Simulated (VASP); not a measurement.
# Al32SiP31 (a cell with a defect) in VASP: a series of runs, part 2 of 3

VASP 6.6.1. Earlier steps stand in the parts before.

### Step 4. Single point, PBEsol

The input, INCAR:

```
SYSTEM = Al32SiP31
PREC = Accurate
ENCUT = 400
EDIFF = 1E-6
ISMEAR = -1
SIGMA = 0.05
LREAL = Auto
LASPH = .True.
NELM = 120
ALGO = Normal
ISIF = 2
LWAVE = .False.
LCHARG = .True.
GGA = PS
LELF = .True.
LVHAR = .True.
NBANDS = 166
ISYM = 0
GGA_COMPAT = .False.
```

The input, KPOINTS:

```
Automatic mesh
0
Gamma
  1 1 1
  0.25 0.25 0.25
```

The input, POSCAR:

```
Al32SiP31
1.0
   10.9400000000      0.0000000000      0.0000000000
    0.0000000000     10.9400000000      0.0000000000
    0.0000000000      0.0000000000     10.9400000000
Al P Si
32 31 1
Direct
    0.9999720000      0.0003770000      0.0001040000
    0.0007490000      0.0011040000      0.5002870000
    0.0009390000      0.5003410000      0.0010080000
    0.0006900000      0.5003810000      0.5000670000
    0.5000230000      0.0011920000      0.0009460000
    0.5004060000      0.0000310000      0.5006480000
    0.4999610000      0.5003920000      0.0007990000
    0.4977700000      0.4983760000      0.4978030000
    0.2499700000      0.2503890000      0.0002340000
    0.2496610000      0.2496020000      0.5003020000
    0.2492340000      0.7508800000      0.0013540000
    0.2502700000      0.7497970000      0.5000950000
    0.7507170000      0.2498690000      0.0007460000
    0.7491340000      0.2507260000      0.4999870000
    0.7497440000      0.7504770000      0.0004420000
    0.7544360000      0.7521250000      0.4987690000
    0.2502090000      0.0003740000      0.2505740000
    0.2497100000      0.0009830000      0.7508890000
    0.2494640000      0.5001390000      0.2496060000
    0.2504490000      0.5000660000      0.7497670000
    0.7506640000      0.0008850000      0.2499260000
    0.7496550000      0.9999060000      0.7499630000
    0.7495490000      0.4999460000      0.2505480000
    0.7536490000      0.4999770000      0.7538240000
    0.0000020000      0.2503580000      0.2503850000
    0.0003830000      0.2499580000      0.7507380000
    0.0009870000      0.7508970000      0.2494160000
    0.0002240000      0.7506080000      0.7499980000
    0.4999470000      0.2495920000      0.2498330000
    0.4996930000      0.2508510000      0.7494030000
    0.4997970000      0.7498760000      0.2504850000
    0.4985750000      0.7522610000      0.7546340000
    0.1249880000      0.1253350000      0.1252640000
    0.1251090000      0.1254920000      0.6251260000
    0.1251500000      0.6252170000      0.1254170000
    0.1252060000      0.6253960000      0.6254380000
    0.6248930000      0.1255120000      0.1253660000
    0.6251110000      0.1254590000      0.6254160000
    0.6251950000      0.6253810000      0.1255000000
    0.3749240000      0.3749690000      0.1253430000
    0.3733510000      0.3738500000      0.6246900000
    0.3751560000      0.8757040000      0.1254720000
    0.3742420000      0.8759870000      0.6253890000
    0.8751510000      0.3754760000      0.1252310000
    0.8757090000      0.3749070000      0.6248320000
    0.8751340000      0.8755570000      0.1252440000
    0.8770040000      0.8772340000      0.6253260000
    0.3752100000      0.1250050000      0.3754770000
    0.3752780000      0.1257640000      0.8752910000
    0.3732360000      0.6250520000      0.3734170000
    0.3732020000      0.6250850000      0.8772430000
    0.8750390000      0.1256930000      0.3755190000
    0.8748200000      0.1252520000      0.8749610000
    0.8769920000      0.6249860000      0.3734170000
    0.8771800000      0.6261750000      0.8773920000
    0.1252910000      0.3749670000      0.3751100000
    0.1250320000      0.3754680000      0.8751980000
    0.1252090000      0.8755380000      0.3754520000
    0.1251290000      0.8755640000      0.8753810000
    0.6244930000      0.3737490000      0.3735050000
    0.6247700000      0.3748590000      0.8759880000
    0.6252040000      0.8759100000      0.3744950000
    0.6250630000      0.8772290000      0.8772730000
    0.6232910000      0.6252600000      0.6236180000
```

Run with:

```console
> cat potpaw_PBE.64/Al/POTCAR potpaw_PBE.64/P/POTCAR potpaw_PBE.64/Si/POTCAR > POTCAR
> mpirun -np 1 vasp_std > vasp.out
```

Wall time 20 min (1 thread of Intel Xeon Platinum 8259CL at 2.50GHz (Skylake/Cascade Lake), shared host); peak memory 0.93 GiB.

It converged, with:

| Item | Value |
| --- | --- |
| Free energy | -349.1090 eV |
| Pressure | 0.4 GPa |
| Largest force | 0.188 eV/Å |
| Band gap on the k mesh | zero (an odd number of electrons rules out a gap without spin polarisation) |

Forces on the atoms (eV/Å):
```
Al  -0.004  0.010  0.000
Al   0.021  0.030 -0.040
Al   0.010 -0.031  0.015
Al  -0.026  0.001  0.013
Al  -0.036  0.027  0.025
Al   0.006 -0.020  0.000
Al   0.010  0.003 -0.024
Al  -0.071 -0.084 -0.063
Al   0.006  0.004 -0.005
Al  -0.016 -0.015 -0.050
Al   0.018 -0.004 -0.013
Al   0.011  0.034  0.036
Al  -0.062  0.025 -0.022
Al   0.042  0.007  0.039
Al   0.014  0.008  0.025
Al  -0.068  0.012 -0.052
Al  -0.003  0.007 -0.006
Al   0.020 -0.009 -0.046
Al  -0.007 -0.043 -0.009
Al  -0.012  0.034  0.030
Al  -0.048 -0.005  0.018
Al   0.015  0.033  0.010
Al   0.033  0.037 -0.004
Al  -0.082 -0.046 -0.081
Al  -0.002  0.007 -0.006
Al  -0.015  0.023 -0.055
Al  -0.009 -0.007  0.021
Al   0.025  0.000  0.015
Al  -0.045 -0.014 -0.014
Al   0.046  0.004  0.044
Al   0.039  0.034  0.008
Al  -0.060  0.008 -0.068
P    0.000 -0.010  0.003
P   -0.008 -0.007  0.050
P   -0.006  0.023 -0.007
P   -0.003 -0.011 -0.013
P    0.052 -0.011 -0.007
P   -0.015 -0.007 -0.014
P   -0.017 -0.009 -0.006
P   -0.006  0.002  0.005
P    0.019  0.022  0.000
P   -0.002 -0.016 -0.006
P   -0.013  0.001  0.039
P    0.004 -0.004  0.005
P    0.023 -0.025  0.028
P    0.004 -0.004 -0.007
P   -0.016 -0.022  0.035
P    0.000  0.010 -0.001
P   -0.006 -0.008 -0.002
P    0.007  0.007  0.010
P    0.004 -0.005  0.003
P   -0.002 -0.012  0.000
P    0.007 -0.017  0.009
P    0.002 -0.005 -0.003
P   -0.004  0.042 -0.007
P    0.002  0.000 -0.001
P    0.003 -0.004  0.002
P   -0.008 -0.011 -0.006
P   -0.005 -0.007  0.004
P    0.003  0.016  0.016
P    0.029 -0.028  0.021
P    0.034  0.004 -0.010
P    0.037 -0.020 -0.008
Si   0.130  0.047  0.127
```

Stress tensor (GPa, compression positive):
```
0.45 0.11 0.01
0.11 0.40 0.11
0.01 0.11 0.45
```

Levels at points of the mesh, in eV from the Fermi level:
| k point | band 125 | band 126 | band 127 | band 128 | band 129 | band 130 | band 131 | band 132 |
| --- | --- | --- | --- | --- | --- | --- | --- | --- |
| (0.25, 0.25, 0.25) | -0.50 | -0.49 | -0.06 | -0.02 | 1.75 | 1.75 | 1.75 | 2.46 |

Caveat: the PAW data sets were made with another functional, which shifts forces and pressure a little.

[end of part 2 of 3]
